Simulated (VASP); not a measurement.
# Settings for BiCl₃: atomisation energy

BiCl₃, molecule in box, 4 atoms in the cell. RPBE; PAW potentials Cl, Bi_d (PBE set). VASP 6.6.1.

Wanted: atomisation energy within 0.03 eV.

Starting geometry: molecule relaxed first with the same functional.

The series start from Cutoff ENCUT (eV): 340; box of the atom (Å): 12; SIGMA of the atom: 0.002; ALGO of the atom: All; vacuum between images (Å): 10; PREC: Accurate; LASPH: .TRUE.; LREAL: .FALSE.. Each series keeps the choices made before it, and each single choice may use up half of a tolerance. Times cover all steps of a run.

## Cutoff ENCUT (eV)

| Cutoff ENCUT (eV) | Atomisation energy (eV) |
|---|---|
| 210 | 9.467 |
| 260 | 9.515 |
| 300 | 9.522 |
| 340 | 9.520 |
| 390 | 9.518 |
| 470 | 9.517 |
| 670 (reference) | 9.515 |

Chosen: 260, the loosest value from which every tighter one stays within half of the tolerance.

## Box of the atom (Å)

| Box of the atom (Å) | Atomisation energy (eV) |
|---|---|
| 6 | 9.886 |
| 8 | 9.551 |
| 10 | 9.518 |
| 12 | 9.515 |
| 15 (reference) | 9.517 |

Chosen: 10.

## SIGMA of the atom

| SIGMA of the atom | Atomisation energy (eV) | Time (s) |
|---|---|---|
| 0.2 | 9.744 | 51 |
| 0.1 | 9.518 | 123 |
| 0.05 | 9.518 | 71 |
| 0.01 | 9.518 | 62 |
| 0.002 (reference) | 9.518 | 60 |

Chosen: 0.1.

The chosen value ran slower here than the next tighter one.

## ALGO of the atom

| ALGO of the atom | Atomisation energy (eV) | Time (s) |
|---|---|---|
| All | 9.518 | 123 |
| Normal | 9.860 | 48 |
| Normal, gentle mixing | 9.860 | 43 |
| Damped | 9.520 | 53 |

Chosen: Damped, the fastest of those that stay within half of the tolerance.

## Vacuum between images (Å)

| Vacuum between images (Å) | Atomisation energy (eV) | Time (s) |
|---|---|---|
| 4 | no result | 121 |
| 6 | 9.535 | 40 |
| 8 | 9.534 | 46 |
| 10 | 9.520 | 53 |
| 13 (reference) | 9.515 | 84 |

Chosen: 10.

## PREC

| PREC | Atomisation energy (eV) | Time (s) |
|---|---|---|
| Accurate | 9.520 | 53 |
| Normal | 9.526 | 29 |

Chosen: Normal.

## LASPH

| LASPH | Atomisation energy (eV) | Time (s) |
|---|---|---|
| .TRUE. | 9.526 | 29 |
| .FALSE. | 9.548 | 21 |

Chosen: .TRUE.; no other choice that stays within half of the tolerance saves 30 % of the time.

## LREAL

| LREAL | Atomisation energy (eV) | Time (s) |
|---|---|---|
| .FALSE. | 9.526 | 29 |
| Auto | 9.525 | 30 |

Chosen: .FALSE..

## All choices together

| Input | Atomisation energy (eV) |
|---|---|
| program defaults with spin kept, smaller boxes (naive) | 9.855 |
| chosen settings | 9.526 |
| reference settings throughout | 9.512 |

The tolerance is met.

## The input

INCAR.step1:
```
SYSTEM = BiCl3
ALGO = Damped
EDIFF = 1E-6
ENCUT = 260
GGA = RP
ISMEAR = 0
ISPIN = 2
ISYM = 0
LASPH = .TRUE.
LCHARG = .FALSE.
LMAXMIX = 4
LREAL = .FALSE.
LWAVE = .FALSE.
MAGMOM = 1
NBANDS = 10
NELM = 300
PREC = Normal
SIGMA = 0.1
TIME = 0.3
```

INCAR.step2, as INCAR.step1 but for:
```
- MAGMOM = 1
- NBANDS = 10
+ MAGMOM = 3
+ NBANDS = 14
```

INCAR.step3:
```
SYSTEM = BiCl3
ALGO = Normal
EDIFF = 1E-6
EDIFFG = -0.01
ENCUT = 260
GGA = RP
IBRION = 2
ISMEAR = 0
ISYM = 0
LASPH = .TRUE.
LCHARG = .FALSE.
LREAL = .FALSE.
LWAVE = .FALSE.
NELM = 120
NSW = 40
PREC = Normal
SIGMA = 0.01
```

KPOINTS:
```
Automatic mesh
0
Gamma
  1 1 1
  0 0 0
```

POSCAR.step1:
```
Cl
1.0
   10.0000000000      0.0000000000      0.0000000000
    0.0000000000     10.4000000000      0.0000000000
    0.0000000000      0.0000000000     10.8000000000
Cl
1
Direct
    0.5000000000      0.5000000000      0.5000000000
```

POSCAR.step2:
```
Bi
1.0
   10.0000000000      0.0000000000      0.0000000000
    0.0000000000     10.4000000000      0.0000000000
    0.0000000000      0.0000000000     10.8000000000
Bi
1
Direct
    0.5000000000      0.5000000000      0.5000000000
```

POSCAR.step3:
```
BiCl3
1.0
   13.6600000000      0.0000000000      0.0000000000
    0.0000000000     13.6600000000      0.0000000000
    0.0000000000      0.0000000000     13.6600000000
Cl Bi
3 1
Direct
    0.5681825525      0.5527778033      0.6201770217
    0.5041285008      0.3659718292      0.4276101749
    0.4599180102      0.6340281708      0.3798229783
    0.4318174475      0.5105017006      0.5088980288
```

Commands (each step's output is kept before the next begins):
```
cat potpaw_PBE.64/Cl/POTCAR > POTCAR
cp INCAR.step1 INCAR
cp POSCAR.step1 POSCAR
mpirun -np 4 vasp_gam > vasp.out
cat potpaw_PBE.64/Bi_d/POTCAR > POTCAR
rm WAVECAR CHG
cp INCAR.step2 INCAR
cp POSCAR.step2 POSCAR
mpirun -np 4 vasp_gam > vasp.out
cat potpaw_PBE.64/Cl/POTCAR potpaw_PBE.64/Bi_d/POTCAR > POTCAR
rm WAVECAR CHG
cp INCAR.step3 INCAR
cp POSCAR.step3 POSCAR
mpirun -np 4 vasp_gam > vasp.out
```

Limits: Spin-orbit coupling, left out here, lowers the free atoms of heavy p elements, by some tenths of an eV to about one.

The chosen input took VASP 6.6.1 29 s on 4 cores (Intel Xeon Platinum 8259CL @ 2.50GHz (Skylake/Cascade Lake)), a shared host.

## An input that fails: box of the atom far too small (3.5 A)

It runs to its end, but against the unchanged starting input it is off by 5.790 eV in the atomisation energy.

Box of the free atom (Å): 12 becomes 3.5.

Changes against the starting input:
```
(POSCAR.step1)
-   12.0000000000      0.0000000000      0.0000000000
-    0.0000000000     12.4000000000      0.0000000000
-    0.0000000000      0.0000000000     12.8000000000
+    3.5000000000      0.0000000000      0.0000000000
+    0.0000000000      3.9000000000      0.0000000000
+    0.0000000000      0.0000000000      4.3000000000
(POSCAR.step2)
-   12.0000000000      0.0000000000      0.0000000000
-    0.0000000000     12.4000000000      0.0000000000
-    0.0000000000      0.0000000000     12.8000000000
+    3.5000000000      0.0000000000      0.0000000000
+    0.0000000000      3.9000000000      0.0000000000
+    0.0000000000      0.0000000000      4.3000000000
```
